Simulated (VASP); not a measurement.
Given:

```xyz
8
Lattice="3.5932 0.0000 0.0000 -1.7966 3.1118 0.0000 0.0000 0.0000 16.0147" Properties=species:S:1:pos:R:3 pbc="T T T"
Ga     0.0067     1.9890     5.2726
Ga     1.7272     1.1098    10.7924
Ga     1.7501     1.0224    13.2756
Ga    -0.0006     1.9995     2.9227
S      0.0363     2.0446    14.1469
S      1.8668     1.1374     1.7585
S      1.7413     1.1184     6.2289
S      0.0587     2.0263     9.6611
```

All values below come from PBE GGA, VASP's PBE PAW potentials (set 64) (plane waves; VASP). Numerical set-up: 300 eV cut-off, 5×5×1 Γ-centred mesh, Gaussian smearing of 0.010 eV, potentials Ga_d S.

At this cut-off the stress carries a Pulay error, which pulls relaxed volumes low.

**Question.** What does the run give for the energy per atom (σ→0), pressure?

**Answer.** 
| Quantity | Value |
|---|---|
| energy per atom (σ→0) | -4.062 eV/atom |
| pressure | 4.76 GPa |

The structure comes from a computed database's GaS entry; how it stands against other phases isn't given here. The cell was not relaxed at this level, atoms are displaced from their ideal sites.
